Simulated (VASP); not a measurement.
Calculation: PBE GGA, VASP's PBE PAW potentials (set 64) (plane waves; VASP).

The input files of a VASP run:

### INCAR
```
SYSTEM = La36O54
PREC = Normal
ENCUT = 400
EDIFF = 1E-6
NELM = 100
ALGO = Fast
LREAL = Auto
LASPH = .TRUE.
ISMEAR = 0
SIGMA = 0.05
GGA = PE
LMAXMIX = 6
LWAVE = .TRUE.
LCHARG = .FALSE.
NELMIN = 4
SYMPREC = 1E-4
LVHAR = .TRUE.
LORBIT = 11
```

File KPOINTS:
```
Automatic mesh
0
Gamma
1 1 1
0 0 0
```

File POSCAR:
```
La36O54
11.8208520
  1.0000000093   0.0000000000   0.0000000000
 -0.5000000046   0.8660253257   0.0000000000
  0.0000000000   0.0000000000   1.0420014413
La O
36 54
direct
  0.2222220000   0.1111110000   0.3763419440
  0.1111110000   0.2222220000   0.1236580560
  0.2222220000   0.1111110000   0.8763419440
  0.1111110000   0.2222220000   0.6236580560
  0.2222220000   0.4444440000   0.3763419440
  0.1111110000   0.5555560000   0.1236580560
  0.2222220000   0.4444440000   0.8763419440
  0.1111110000   0.5555560000   0.6236580560
  0.2222220000   0.7777780000   0.3763419440
  0.1111110000   0.8888890000   0.1236580560
  0.2222220000   0.7777780000   0.8763419440
  0.1111110000   0.8888890000   0.6236580560
  0.5555560000   0.1111110000   0.3763419440
  0.4444440000   0.2222220000   0.1236580560
  0.5555560000   0.1111110000   0.8763419440
  0.4444440000   0.2222220000   0.6236580560
  0.5555560000   0.4444440000   0.3763419440
  0.4444440000   0.5555560000   0.1236580560
  0.5555560000   0.4444440000   0.8763419440
  0.4444440000   0.5555560000   0.6236580560
  0.5555560000   0.7777780000   0.3763419440
  0.4444440000   0.8888890000   0.1236580560
  0.5555560000   0.7777780000   0.8763419440
  0.4444440000   0.8888890000   0.6236580560
  0.8888890000   0.1111110000   0.3763419440
  0.7777780000   0.2222220000   0.1236580560
  0.8888890000   0.1111110000   0.8763419440
  0.7777780000   0.2222220000   0.6236580560
  0.8888890000   0.4444440000   0.3763419440
  0.7777780000   0.5555560000   0.1236580560
  0.8888890000   0.4444440000   0.8763419440
  0.7777780000   0.5555560000   0.6236580560
  0.8888890000   0.7777780000   0.3763419440
  0.7777780000   0.8888890000   0.1236580560
  0.8888890000   0.7777780000   0.8763419440
  0.7777780000   0.8888890000   0.6236580560
  0.2222220000   0.1111110000   0.1769446481
  0.1111110000   0.2222220000   0.3230553519
  1.0000000000   1.0000000000   0.0000000000
  0.2222220000   0.1111110000   0.6769446481
  0.1111110000   0.2222220000   0.8230553519
  1.0000000000   1.0000000000   0.5000000000
  0.2222220000   0.4444440000   0.1769446481
  0.1111110000   0.5555560000   0.3230553519
  1.0000000000   0.3333330000   0.0000000000
  0.2222220000   0.4444440000   0.6769446481
  0.1111110000   0.5555560000   0.8230553519
  1.0000000000   0.3333330000   0.5000000000
  0.2222220000   0.7777780000   0.1769446481
  0.1111110000   0.8888890000   0.3230553519
  1.0000000000   0.6666670000   0.0000000000
  0.2222220000   0.7777780000   0.6769446481
  0.1111110000   0.8888890000   0.8230553519
  1.0000000000   0.6666670000   0.5000000000
  0.5555560000   0.1111110000   0.1769446481
  0.4444440000   0.2222220000   0.3230553519
  0.3333330000   0.0000000000   0.0000000000
  0.5555560000   0.1111110000   0.6769446481
  0.4444440000   0.2222220000   0.8230553519
  0.3333330000   1.0000000000   0.5000000000
  0.5555560000   0.4444440000   0.1769446481
  0.4444440000   0.5555560000   0.3230553519
  0.3333330000   0.3333330000   0.0000000000
  0.5555560000   0.4444440000   0.6769446481
  0.4444440000   0.5555560000   0.8230553519
  0.3333330000   0.3333330000   0.5000000000
  0.5555560000   0.7777780000   0.1769446481
  0.4444440000   0.8888890000   0.3230553519
  0.3333330000   0.6666670000   0.0000000000
  0.5555560000   0.7777780000   0.6769446481
  0.4444440000   0.8888890000   0.8230553519
  0.3333330000   0.6666670000   0.5000000000
  0.8888890000   0.1111110000   0.1769446481
  0.7777780000   0.2222220000   0.3230553519
  0.6666670000   1.0000000000   0.0000000000
  0.8888890000   0.1111110000   0.6769446481
  0.7777780000   0.2222220000   0.8230553519
  0.6666670000   1.0000000000   0.5000000000
  0.8888890000   0.4444440000   0.1769446481
  0.7777780000   0.5555560000   0.3230553519
  0.6666670000   0.3333330000   0.0000000000
  0.8888890000   0.4444440000   0.6769446481
  0.7777780000   0.5555560000   0.8230553519
  0.6666670000   0.3333330000   0.5000000000
  0.8888890000   0.7777780000   0.1769446481
  0.7777780000   0.8888890000   0.3230553519
  0.6666670000   0.6666670000   0.0000000000
  0.8888890000   0.7777780000   0.6769446481
  0.7777780000   0.8888890000   0.8230553519
  0.6666670000   0.6666670000   0.5000000000
```

POTCAR, in this order: La O (PBE.64 set). Program: vasp_gam. Read from the step before: WAVECAR.

What VASP printed:

**OSZICAR**
```
       N       E                     dE             d eps       ncg     rms          rms(c)
DAV:   1    -0.753842415253E+03   -0.75384E+03   -0.51293E-04  1197   0.194E-02    0.169E-02
RMM:   2    -0.753842416278E+03   -0.10251E-05   -0.32540E-05   839   0.201E-02    0.129E-02
RMM:   3    -0.753842417542E+03   -0.12640E-05   -0.18068E-05   819   0.703E-03    0.117E-02
RMM:   4    -0.753842417354E+03    0.18846E-06   -0.37603E-06   754   0.634E-03
   1 F= -.75384242E+03 E0= -.75384242E+03  d E =-.760042E-18
```

**OUTCAR**
```
------------------------ aborting loop because EDIFF is reached ----------------------------------------
  FORCE on cell =-STRESS in cart. coord.  units (eV):
  Direction    XX          YY          ZZ          XY          YZ          ZX
  --------------------------------------------------------------------------------------
  Total      -32.8930990    -32.8930925    -28.3132411     -0.0000000      0.0000000      0.0000000
  in kB      -35.3565694    -35.3565624    -30.4337111     -0.0000000      0.0000000      0.0000000
  external PRESSURE =     -33.7156143 kB  Pullay stress =       0.0000000 kB
  volume of cell :     1490.55
      direct lattice vectors                 reciprocal lattice vectors
    11.820852110  0.000000000  0.000000000     0.084596270  0.048841684  0.000000000
    -5.910426055 10.237157204  0.000000000     0.000000000  0.097683369  0.000000000
     0.000000000  0.000000000 12.317344821     0.000000000  0.000000000  0.081186328
 POSITION                                       TOTAL-FORCE (eV/Angst)
 -----------------------------------------------------------------------------------
      1.97014      1.13746      4.63553        -0.000000      0.000000      0.016571
      0.00000      2.27492      1.52314         0.000000      0.000000     -0.016571
      1.97014      1.13746     10.79421         0.000000      0.000000      0.016571
      0.00000      2.27492      7.68181         0.000000     -0.000000     -0.016571
      0.00000      4.54984      4.63553         0.000000     -0.000000      0.016571
     -1.97015      5.68731      1.52314         0.000000      0.000000     -0.016571
      0.00000      4.54984     10.79421        -0.000000      0.000000      0.016571
     -1.97015      5.68731      7.68181         0.000000      0.000000     -0.016571
     -1.97015      7.96224      4.63553         0.000000     -0.000000      0.016571
     -3.94029      9.09970      1.52314         0.000000      0.000000     -0.016571
     -1.97015      7.96224     10.79421        -0.000000     -0.000000      0.016571
     -3.94029      9.09970      7.68181         0.000000      0.000000     -0.016571
      5.91043      1.13746      4.63553        -0.000000      0.000000      0.016571
      3.94028      2.27492      1.52314         0.000000      0.000000     -0.016571
      5.91043      1.13746     10.79421        -0.000000     -0.000000      0.016571
      3.94028      2.27492      7.68181         0.000000      0.000000     -0.016571
      3.94029      4.54984      4.63553         0.000000     -0.000000      0.016571
      1.97013      5.68731      1.52314         0.000000     -0.000000     -0.016571
      3.94029      4.54984     10.79421        -0.000000     -0.000000      0.016571
      1.97013      5.68731      7.68181         0.000000      0.000000     -0.016571
      1.97015      7.96224      4.63553         0.000000     -0.000000      0.016571
     -0.00001      9.09970      1.52314         0.000000      0.000000     -0.016571
      1.97015      7.96224     10.79421        -0.000000      0.000000      0.016571
     -0.00001      9.09970      7.68181         0.000000      0.000000     -0.016571
      9.85071      1.13746      4.63553        -0.000000      0.000000      0.016571
      7.88057      2.27492      1.52314        -0.000000      0.000000     -0.016571
      9.85071      1.13746     10.79421        -0.000000     -0.000000      0.016571
      7.88057      2.27492      7.68181        -0.000000      0.000000     -0.016571
      7.88057      4.54984      4.63553        -0.000000     -0.000000      0.016571
      5.91043      5.68731      1.52314        -0.000000      0.000000     -0.016571
      7.88057      4.54984     10.79421        -0.000000     -0.000000      0.016571
      5.91043      5.68731      7.68181        -0.000000     -0.000000     -0.016571
      5.91043      7.96224      4.63553        -0.000000     -0.000000      0.016571
      3.94029      9.09970      1.52314        -0.000000      0.000000     -0.016571
      5.91043      7.96224     10.79421        -0.000000     -0.000000      0.016571
      3.94029      9.09970      7.68181        -0.000000     -0.000000     -0.016571
      1.97014      1.13746      2.17949        -0.000000      0.000000      0.014820
      0.00000      2.27492      3.97918        -0.000000     -0.000000     -0.014820
      0.00000      0.00000      0.00000         0.000000     -0.000000     -0.000000
      1.97014      1.13746      8.33816        -0.000000      0.000000      0.014820
      0.00000      2.27492     10.13786        -0.000000      0.000000     -0.014820
      0.00000      0.00000      6.15867         0.000000     -0.000000     -0.000000
      0.00000      4.54984      2.17949        -0.000000      0.000000      0.014820
     -1.97015      5.68731      3.97918         0.000000      0.000000     -0.014820
     -1.97014      3.41238      0.00000         0.000000     -0.000000     -0.000000
      0.00000      4.54984      8.33816        -0.000000      0.000000      0.014820
     -1.97015      5.68731     10.13786        -0.000000      0.000000     -0.014820
     -1.97014      3.41238      6.15867        -0.000000      0.000000     -0.000000
     -1.97015      7.96224      2.17949        -0.000000     -0.000000      0.014820
     -3.94029      9.09970      3.97918         0.000000      0.000000     -0.014820
     -3.94029      6.82477      0.00000         0.000000     -0.000000     -0.000000
     -1.97015      7.96224      8.33816        -0.000000      0.000000      0.014820
     -3.94029      9.09970     10.13786         0.000000     -0.000000     -0.014820
     -3.94029      6.82477      6.15867         0.000000      0.000000     -0.000000
      5.91043      1.13746      2.17949        -0.000000     -0.000000      0.014820
      3.94028      2.27492      3.97918        -0.000000      0.000000     -0.014820
      3.94028      0.00000      0.00000         0.000000     -0.000000     -0.000000
      5.91043      1.13746      8.33816         0.000000      0.000000      0.014820
      3.94028      2.27492     10.13786        -0.000000      0.000000     -0.014820
      3.94028      0.00000      6.15867        -0.000000     -0.000000     -0.000000
      3.94029      4.54984      2.17949         0.000000     -0.000000      0.014820
      1.97013      5.68731      3.97918         0.000000      0.000000     -0.014820
      1.97014      3.41238      0.00000         0.000000      0.000000     -0.000000
      3.94029      4.54984      8.33816        -0.000000      0.000000      0.014820
      1.97013      5.68731     10.13786         0.000000      0.000000     -0.014820
      1.97014      3.41238      6.15867         0.000000     -0.000000     -0.000000
      1.97015      7.96224      2.17949         0.000000     -0.000000      0.014820
     -0.00001      9.09970      3.97918         0.000000      0.000000     -0.014820
     -0.00001      6.82477      0.00000         0.000000     -0.000000     -0.000000
      1.97015      7.96224      8.33816        -0.000000     -0.000000      0.014820
     -0.00001      9.09970     10.13786        -0.000000     -0.000000     -0.014820
     -0.00001      6.82477      6.15867         0.000000     -0.000000     -0.000000
      9.85071      1.13746      2.17949        -0.000000     -0.000000      0.014820
      7.88057      2.27492      3.97918        -0.000000     -0.000000     -0.014820
      7.88057      0.00000      0.00000         0.000000     -0.000000     -0.000000
      9.85071      1.13746      8.33816        -0.000000     -0.000000      0.014820
      7.88057      2.27492     10.13786        -0.000000     -0.000000     -0.014820
      7.88057      0.00000      6.15867         0.000000      0.000000     -0.000000
      7.88057      4.54984      2.17949        -0.000000      0.000000      0.014820
      5.91043      5.68731      3.97918         0.000000      0.000000     -0.014820
      5.91043      3.41238      0.00000         0.000000     -0.000000     -0.000000
      7.88057      4.54984      8.33816        -0.000000     -0.000000      0.014820
      5.91043      5.68731     10.13786        -0.000000     -0.000000     -0.014820
      5.91043      3.41238      6.15867         0.000000      0.000000     -0.000000
      5.91043      7.96224      2.17949        -0.000000     -0.000000      0.014820
      3.94029      9.09970      3.97918         0.000000     -0.000000     -0.014820
      3.94029      6.82477      0.00000         0.000000     -0.000000     -0.000000
      5.91043      7.96224      8.33816         0.000000      0.000000      0.014820
      3.94029      9.09970     10.13786         0.000000      0.000000     -0.014820
      3.94029      6.82477      6.15867         0.000000      0.000000     -0.000000
 -----------------------------------------------------------------------------------
    total drift:                                0.000000      0.000000      0.000000
  FREE ENERGIE OF THE ION-ELECTRON SYSTEM (eV)
  ---------------------------------------------------
  free  energy   TOTEN  =      -753.8424173537 eV

...
```
(Selected blocks of OUTCAR.)

OUTCAR:
```
 val. band max:        5.7872351714   @ k =   0.0000   0.0000   0.0000

 cond. band min:       9.7094244896   @ k =   0.0000   0.0000   0.0000


 Fermi energy:         6.1029497042

 k-point     1 :       0.0000    0.0000    0.0000
  band No.  band energies     occupation
      1     -23.9974      2.00000
      2     -23.9021      2.00000
      3     -23.8703      2.00000
      4     -23.8558      2.00000
      5     -23.8557      2.00000
      6     -23.8556      2.00000
      7     -23.8553      2.00000
      8     -23.8552      2.00000
      9     -23.8551      2.00000
     10     -23.8008      2.00000
     11     -23.8006      2.00000
     12     -23.8006      2.00000
     13     -23.8003      2.00000
     14     -23.8002      2.00000
     15     -23.8001      2.00000
     16     -23.7800      2.00000
     17     -23.7798      2.00000
     18     -23.7798      2.00000
     19     -23.7795      2.00000
     20     -23.7794      2.00000
     21     -23.7793      2.00000
     22     -23.7706      2.00000
     23     -23.7412      2.00000
     24     -23.7412      2.00000
     25     -23.7412      2.00000
     26     -23.7412      2.00000
     27     -23.7407      2.00000
     28     -23.7407      2.00000
     29     -23.7407      2.00000
     30     -23.7407      2.00000
     31     -23.7242      2.00000
     32     -23.7241      2.00000
     33     -23.7240      2.00000
     34     -23.7238      2.00000
     35     -23.7237      2.00000
     36     -23.7235      2.00000
     37     -11.4339      2.00000
     38     -11.4339      2.00000
     39     -11.4339      2.00000
     40     -11.4339      2.00000
     41     -11.3781      2.00000
     42     -11.3779      2.00000
     43     -11.3779      2.00000
     44     -11.3776      2.00000
     45     -11.3776      2.00000
     46     -11.3775      2.00000
     47     -11.3608      2.00000
     48     -11.3608      2.00000
     49     -11.3607      2.00000
     50     -11.3607      2.00000
     51     -11.2613      2.00000
...
```

At this cut-off the stress carries a Pulay error, which pulls relaxed volumes low. The supercell is sampled at Γ alone, which is coarse: total energies, pressure and levels can be off, energies of defects by several tenths of an eV.

The cell is a defect-free supercell of trigonal A-type La2O3 (P-3m1), the phase stable at room temperature.
